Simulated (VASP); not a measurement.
# Mo3WSe8 (Pmm2) in VASP: single point with PBEsol

Aim: the single point of Mo3WSe8 with PBEsol.

Program: VASP 6.6.1. These are calculated values, not measurements. Logs are shortened: lines on timing, memory, paths and dates and some standing lists are left out, and cuts for length are marked.

## 1. The cell of the first run

Symmetry: Pmm2, No. 25, orthorhombic system. Conventional cell: a = 3.326 Å, b = 13.557 Å, c = 5.760 Å, α = 90.00°, β = 90.00°, γ = 90.00°. W (site symmetry mm2) has 6 Se at 2.54 Å and 4 Mo at 3.33 Å and 2 W at 3.33 Å within 3.4 Å. Within 3.4 Å of Mo (site symmetry mm2) lie 6 Se at 2.54 Å and 4 W at 3.33 Å and 2 Mo at 3.33 Å. Mo (site symmetry mm2) has 6 Se at 2.54 Å and 6 Mo at 3.33 Å within 3.4 Å. Mo (site symmetry mm2) has 6 Se at 2.54 Å and 6 Mo at 3.33 Å within 3.4 Å. Se (site symmetry m) has 2 Mo at 2.54 Å and 1 W at 2.54 Å and 7 Se at 3.31 to 3.33 Å within 3.4 Å. Within 3.4 Å of Se (site symmetry m) lie 2 W at 2.54 Å and 1 Mo at 2.54 Å and 7 Se at 3.31 to 3.33 Å. Se (site symmetry m) has 3 Mo at 2.54 Å and 7 Se at 3.31 to 3.33 Å within 3.4 Å. Within 3.4 Å of Se (site symmetry m) lie 3 Mo at 2.54 Å and 7 Se at 3.31 to 3.33 Å.

## 2. Single point, PBEsol

INCAR

```
SYSTEM = Mo3WSe8
ALGO     = Normal         ! electronic algorithm
EDIFF    = 1E-6           ! SCF threshold, eV
ENCUT    = 500            ! plane-wave cutoff, eV
GGA      = PS             ! functional
GGA_COMPAT= .FALSE.      
ISIF     = 2              ! what is computed and relaxed
ISMEAR   = 0              ! smearing method
LASPH    = .TRUE.         ! aspherical terms in the spheres
LCHARG   = .TRUE.         ! write CHGCAR
LELF     = .TRUE.         ! ELF
LREAL    = .FALSE.        ! projectors in reciprocal space
LVHAR    = .TRUE.       
LWAVE    = .FALSE.        ! write WAVECAR
NBANDS   = 64             ! bands
NELM     = 120            ! most SCF steps
PREC     = Accurate       ! precision mode
SIGMA    = 0.1            ! smearing width, eV
```

KPOINTS

```
k-points
0
G
  6 4 2
  0 0 0
```

POSCAR

```
Mo3WSe8
1.0
    1.6629111000      2.8802465100      0.0000000000
    4.9887332900     -2.8802465100      0.0000000000
    0.0000000000      0.0000000000    -13.5574768100
W Mo Se
1 3 8
Direct
    0.0000000000      0.6666666700      0.2500000000
    0.5000000000      0.1666666700      0.2500000000
    0.0000000000      0.3333333300      0.7500000000
    0.5000000000      0.8333333300      0.7500000000
    0.0000000000      0.3333333300      0.1277776800
    0.5000000000      0.8333333300      0.1277776800
    0.0000000000      0.6666666700      0.6277776800
    0.5000000000      0.1666666700      0.6277776800
    0.0000000000      0.3333333300      0.3722223200
    0.5000000000      0.8333333300      0.3722223200
    0.0000000000      0.6666666700      0.8722223200
    0.5000000000      0.1666666700      0.8722223200
```

Potentials or basis: VASP PAW PBE potentials, release 64 (W_sv, Mo_sv, Se).

Started as:

```
> cat potpaw_PBE.64/W_sv/POTCAR potpaw_PBE.64/Mo_sv/POTCAR potpaw_PBE.64/Se/POTCAR > POTCAR
> mpirun -np 1 vasp_std > vasp.out
```

OUTCAR:

```text
SYSTEM = Mo3WSe8
   EDIFF = 1E-6
   ENCUT = 500
   GGA = PS
   ISIF = 2
   ISMEAR = 0
   LASPH = .TRUE.
   LREAL = .FALSE.
   NELM = 120
   PREC = Accurate

 ion  position               nearest neighbor table
   1  0.000  0.667  0.250-   6 2.54  10 2.54   6 2.54  10 2.54   9 2.54   5 2.54   2 3.33   2 3.33
                             2 3.33   2 3.33
   2  0.500  0.167  0.250-   5 2.54   9 2.54   5 2.54   9 2.54   6 2.54  10 2.54   1 3.33   1 3.33
                             1 3.33   1 3.33
   3  0.000  0.333  0.750-   8 2.54  12 2.54   8 2.54  12 2.54  11 2.54   7 2.54   4 3.33   4 3.33
                             4 3.33   4 3.33
   4  0.500  0.833  0.750-   7 2.54  11 2.54   7 2.54  11 2.54   8 2.54  12 2.54   3 3.33   3 3.33
                             3 3.33   3 3.33
   5  0.000  0.333  0.128-   2 2.54   2 2.54   1 2.54
   6  0.500  0.833  0.128-   1 2.54   1 2.54   2 2.54
   7  0.000  0.667  0.628-   4 2.54   4 2.54   3 2.54
   8  0.500  0.167  0.628-   3 2.54   3 2.54   4 2.54
   9  0.000  0.333  0.372-   2 2.54   2 2.54   1 2.54
  10  0.500  0.833  0.372-   1 2.54   1 2.54   2 2.54
  11  0.000  0.667  0.872-   4 2.54   4 2.54   3 2.54
  12  0.500  0.167  0.872-   3 2.54   3 2.54   4 2.54

  LATTYP: Found a simple orthorhombic cell.
 ALAT       =     3.3258221968
 B/A-ratio  =     1.7320508061
 C/A-ratio  =     4.0764286266

  Lattice vectors:

 A1 = (   1.6629111000,   2.8802465100,   0.0000000000)
 A2 = (   4.9887332900,  -2.8802465100,   0.0000000000)
 A3 = (   0.0000000000,   0.0000000000, -13.5574768100)

Analysis of symmetry for initial positions (statically):
=====================================================================
 Subroutine PRICEL returns:
 Original cell was already a primitive cell.

 Routine SETGRP: Setting up the symmetry group for a
 simple orthorhombic supercell.

 Subroutine GETGRP returns: Found  4 space group operations
 (whereof  2 operations were pure point group operations)
 out of a pool of  8 trial point group operations.

The static configuration has the point symmetry C_1h.
 The point group associated with its full space group is C_2v.

Analysis of symmetry for dynamics (positions and initial velocities):
=====================================================================
 Subroutine PRICEL returns:
 Original cell was already a primitive cell.

 Routine SETGRP: Setting up the symmetry group for a
 simple orthorhombic supercell.

 Subroutine GETGRP returns: Found  4 space group operations
 (whereof  2 operations were pure point group operations)
 out of a pool of  8 trial point group operations.

The dynamic configuration has the point symmetry C_1h.
 The point group associated with its full space group is C_2v.

 Subroutine INISYM returns: Found  4 space group operations
 (whereof  2 operations are pure point group operations),
 and found     1 'primitive' translations

----------------------------------------------------------------------------------------

                                     Primitive cell

  volume of cell :     259.7392

  direct lattice vectors                    reciprocal lattice vectors
     1.662911100  2.880246510  0.000000000     0.150338765  0.260394378  0.000000000
     4.988733290 -2.880246510  0.000000000     0.150338765 -0.086798126  0.000000000
     0.000000000  0.000000000-13.557476810     0.000000000  0.000000000 -0.073760038

  length of vectors
     3.325822197  5.760493017 13.557476810     0.300677529  0.173596252  0.073760038

  position of ions in fractional coordinates (direct lattice)
     0.000000000  0.666666670  0.250000000
     0.500000000  0.166666670  0.250000000
     0.000000000  0.333333330  0.750000000
     0.500000000  0.833333330  0.750000000
     0.000000000  0.333333330  0.127777680
     0.500000000  0.833333330  0.127777680
     0.000000000  0.666666670  0.627777680
     0.500000000  0.166666670  0.627777680
     0.000000000  0.333333330  0.372222320
     0.500000000  0.833333330  0.372222320
     0.000000000  0.666666670  0.872222320
     0.500000000  0.166666670  0.872222320

  ion indices of the primitive-cell ions
   primitive index   ion index
                 1           1
                 2           2
                 3           3
                 4           4
                 5           5
                 6           6
                 7           7
                 8           8
                 9           9
                10          10
                11          11
                12          12

----------------------------------------------------------------------------------------

 KPOINTS: k-points

Automatic generation of k-mesh.
 Grid dimensions read from file:
 generate k-points for:    6    4    2

 Generating k-lattice:

  Cartesian coordinates                     Fractional coordinates (reciprocal lattice)
     0.025056461  0.043399063  0.000000000     0.166666667  0.000000000  0.000000000
     0.037584691 -0.021699532  0.000000000     0.000000000  0.250000000  0.000000000
     0.000000000  0.000000000 -0.036880019     0.000000000  0.000000000  0.500000000

  Length of vectors
     0.050112921  0.043399063  0.036880019

  Shift w.r.t. Gamma in fractional coordinates (k-lattice)
     0.000000000  0.000000000  0.000000000

 Subroutine IBZKPT returns following result:
 ===========================================

 Found     24 irreducible k-points:

 Following reciprocal coordinates:
            Coordinates               Weight
  0.000000  0.000000  0.000000      1.000000
  0.166667  0.000000  0.000000      2.000000
  0.333333  0.000000  0.000000      2.000000
  0.500000  0.000000  0.000000      1.000000
  0.000000  0.250000  0.000000      2.000000
  0.166667  0.250000  0.000000      4.000000
[... 16 lines left out ...]
  0.333333  0.500000  0.500000      2.000000
  0.500000  0.500000  0.500000      1.000000
   k-points           NKPTS =     24   k-points in BZ     NKDIM =     24   number of bands    NBANDS=     64
   number of dos      NEDOS =    301   number of ions     NIONS =     12
   total plane-waves  NPLWV = 100800
   dimension x,y,z NGX =    24 NGY =   42 NGZ =  100
   dimension x,y,z NGXF=    48 NGYF=   84 NGZF=  200
   ions per type =               1   3   8
   NGX,Y,Z   is equivalent  to a cutoff of  12.00, 12.12, 12.26 a.u.
   NGXF,Y,Z  is equivalent  to a cutoff of  23.99, 24.24, 24.52 a.u.
 SYSTEM =  Mo3WSe8
   PREC   = accura    normal or accurate (medium, high low for compatibility)
   ISTART =      0    job   : 0-new  1-cont  2-samecut
   ICHARG =      2    charge: 1-file 2-atom 10-const
   ISPIN  =      1    spin polarized calculation?
   LNONCOLLINEAR =      F non collinear calculations
   LSORBIT =      F    spin-orbit coupling
   LASPH  =      T    aspherical Exc in radial PAW
   ENCUT  =  500.0 eV  36.75 Ry    6.06 a.u.   6.06 10.50 24.72*2*pi/ulx,y,z
   NELM   =    120;   NELMIN=  2; NELMDL= -5     # of ELM steps
   EDIFF  = 0.1E-05   stopping-criterion for ELM
   LREAL  =      F    real-space projection
   EDIFFG = 0.1E-04   stopping-criterion for IOM
   NSW    =      0    number of steps for IOM
   IBRION =     -1    ionic relax: 0-MD 1-quasi-New 2-CG
   NFREE  =      0    steps in history (QN), initial steepest desc. (CG)
   ISIF   =      2    stress and relaxation
   ISYM   =      2    0-nonsym 1-usesym 2-fastsym
   POTIM  = 0.5000    time-step for ionic-motion
   TEBEG  =    0.0;   TEEND  =   0.0 temperature during run
   PSTRESS=    0.0 pullay stress
   NELECT =     104.0000    total number of electrons
   NUPDOWN=      -1.0000    fix difference up-down
   EMIN   =  10.00;   EMAX   =-10.00  energy-range for DOS
   EFERMI =   0.00;   METHOD = LEGACY
   ISMEAR =     0;   SIGMA  =   0.10  broadening in eV -4-tet -1-fermi 0-gaus
   EFERMI_NEDOS =   21; number of points for ismear=-14 and -15
   IALGO  =     38    algorithm
   IMIX   =      4    mixing-type and parameters
     AMIX     =   0.40;   BMIX     =  1.00
     AMIX_MAG =   1.60;   BMIX_MAG =  1.00
  volume/ion in A,a.u.               =      21.64       146.07
  Fermi-wavevector in a.u.,A,eV,Ry     =   1.206628  2.280196 19.809420  1.455951
  Thomas-Fermi vector in A             =   2.342290
   LORBIT       =      0    0 simple, 1 ext, 2 COOP (PROOUT), +10 PAW based schemes
   GGA     = PS    functional components
   LHFCALC =     F    Hartree Fock is set to
   AEXX    =    0.0000 exact exchange contribution
   IVDW    =     0    specifies the selected vdW correction
   LEPSILON=     F    determine dielectric tensor
   LRPA    =     F    only Hartree local field effects (RPA)
 non-spin polarized calculation
 Gauss-broadening in eV      SIGMA  =   0.10
  energy-cutoff  :      500.00
  volume of cell :      259.74
 maximum number of plane-waves:      6644
   NGX = 13   NGY = 21   NGZ = 49

 number of electron     104.0000011 magnetization

 Free energy of the ion-electron system (eV)
  ---------------------------------------------------
  ext. energy  EPLUGINS =         0.00000000
  ---------------------------------------------------
  free energy    TOTEN  =       -88.06552501 eV

  energy without entropy =      -88.06552501  energy(sigma->0) =      -88.06552501

 E-fermi :   5.8570     XC(G=0): -10.4216

 val. band max:        5.4215377760   @ k =   0.0000   0.0000   0.0000
 cond. band min:       6.4486423639   @ k =   0.1667   0.5000   0.0000
 fundamental gap:      1.0271045879
 Fermi energy:         5.8570263315

 k-point     1 :       0.0000    0.0000    0.0000
  band No.  band energies     occupation
      1     -68.7929      2.00000
      2     -55.6427      2.00000
      3     -55.6215      2.00000
      4     -55.5673      2.00000
      5     -33.0305      2.00000
      6     -33.0007      2.00000
[... 1597 lines left out ...]
     63       8.6266      0.00000
     64       8.7761      0.00000

------------------------ aborting loop because EDIFF is reached ----------------------------------------

  FORCE on cell =-STRESS in cart. coord.  units (eV):
  Direction    XX          YY          ZZ          XY          YZ          ZX
  --------------------------------------------------------------------------------------
  -------------------------------------------------------------------------------------
  Total       -6.0500478     -6.0288824     -2.4082615      0.0183298      0.0000000      0.0000000
  in kB      -37.3191579    -37.1886009    -14.8551371      0.1130657      0.0000000      0.0000000
  external PRESSURE =     -29.7876320 kB  Pullay stress =       0.0000000 kB

 VOLUME and BASIS-vectors are now :
 -----------------------------------------------------------------------------
  energy-cutoff  :      500.00
  volume of cell :      259.74
      direct lattice vectors                 reciprocal lattice vectors
     1.662911100  2.880246510  0.000000000     0.150338765  0.260394378  0.000000000
     4.988733290 -2.880246510  0.000000000     0.150338765 -0.086798126  0.000000000
     0.000000000  0.000000000-13.557476810     0.000000000  0.000000000 -0.073760038

 POSITION                                       TOTAL-FORCE (eV/Angst)
 -----------------------------------------------------------------------------------
      3.32582     -1.92016     -3.38937        -0.098658      0.056960      0.000000
      1.66291      0.96008     -3.38937         0.086851     -0.050143      0.000000
      1.66291     -0.96008    -10.16811        -0.001613      0.000931      0.000000
      4.98873     -0.96008    -10.16811         0.000581     -0.000335      0.000000
      1.66291     -0.96008     -1.73234        -0.002719      0.001570     -0.098397
      4.98873     -0.96008     -1.73234         0.008531     -0.004925     -0.039555
      3.32582     -1.92016     -8.51108        -0.000550      0.000317     -0.143240
      1.66291      0.96008     -8.51108         0.001158     -0.000668     -0.144351
      1.66291     -0.96008     -5.04640        -0.002719      0.001570      0.098397
      4.98873     -0.96008     -5.04640         0.008531     -0.004925      0.039555
      3.32582     -1.92016    -11.82513        -0.000550      0.000317      0.143240
      1.66291      0.96008    -11.82513         0.001158     -0.000668      0.144351
 -----------------------------------------------------------------------------------
    total drift:                                0.000002     -0.000001     -0.000000

  FREE ENERGIE OF THE ION-ELECTRON SYSTEM (eV)
  ---------------------------------------------------
  free  energy   TOTEN  =       -88.0655250136 eV

  energy  without entropy=      -88.0655250136  energy(sigma->0) =      -88.06552501
```

It took 6.4 min on 1 thread of Intel Xeon Platinum 8375C at 2.90GHz (Ice Lake), shared host; peak memory 0.5 GiB.

Results:

```yaml
Free_energy: -88.0655 eV
Pressure: -3.0 GPa
Largest_force: 0.144 eV/Å
Band_gap_on_the_k_mesh: 1.03 eV (least direct gap 1.25 eV)
```

Forces on the atoms (eV/Å):
```
W   -0.099  0.057  0.000
Mo   0.087 -0.050  0.000
Mo  -0.002  0.001  0.000
Mo   0.001  0.000  0.000
Se  -0.003  0.002 -0.098
Se   0.009 -0.005 -0.040
Se  -0.001  0.000 -0.143
Se   0.001 -0.001 -0.144
Se  -0.003  0.002  0.098
Se   0.009 -0.005  0.040
Se  -0.001  0.000  0.143
Se   0.001 -0.001  0.144
```

Stress tensor (GPa, compression positive):
```
-3.73  0.01  0.00
 0.01 -3.72  0.00
 0.00  0.00 -1.49
```

Levels at points of the mesh, in eV from the valence-band top:
| k point | band 48 | band 49 | band 50 | band 51 | band 52 | band 53 | band 54 | band 55 | band 56 | band 57 |
| --- | --- | --- | --- | --- | --- | --- | --- | --- | --- | --- |
| (0.00, 0.00, 0.00) | -1.07 | -1.02 | -0.99 | -0.86 | 0.00 | 1.52 | 1.81 | 1.91 | 2.27 | 2.50 |
| (0.50, 0.00, 0.00) | -1.82 | -0.79 | -0.79 | -0.70 | -0.69 | 1.32 | 1.37 | 1.71 | 1.85 | 1.98 |
| (0.00, 0.50, 0.00) | -1.27 | -1.14 | -1.13 | -1.05 | -1.02 | 1.27 | 1.34 | 1.85 | 1.90 | 1.98 |
| (0.50, 0.50, 0.00) | -1.06 | -1.03 | -1.02 | -0.98 | -0.98 | 1.52 | 1.52 | 1.66 | 1.90 | 1.90 |
| (0.00, 0.00, 0.50) | -1.08 | -1.04 | -1.04 | -0.24 | -0.17 | 1.52 | 1.81 | 1.96 | 2.25 | 2.50 |
| (0.50, 0.00, 0.50) | -1.94 | -0.76 | -0.76 | -0.73 | -0.71 | 1.48 | 1.49 | 1.55 | 1.74 | 1.96 |
| (0.00, 0.50, 0.50) | -1.65 | -1.06 | -1.06 | -1.06 | -1.01 | 1.53 | 1.57 | 1.57 | 1.72 | 1.91 |
| (0.50, 0.50, 0.50) | -1.04 | -1.04 | -1.04 | -1.04 | -1.01 | 1.52 | 1.52 | 1.66 | 1.92 | 1.96 |

Caveat: the PAW data sets were made with another functional, which shifts forces and pressure a little; spin-orbit coupling is left out, which moves the levels of the heavy elements; this functional lacks dispersion, which binds the layers, so the pressure and a relaxed spacing across them are unreliable. A k mesh can miss the band edges.
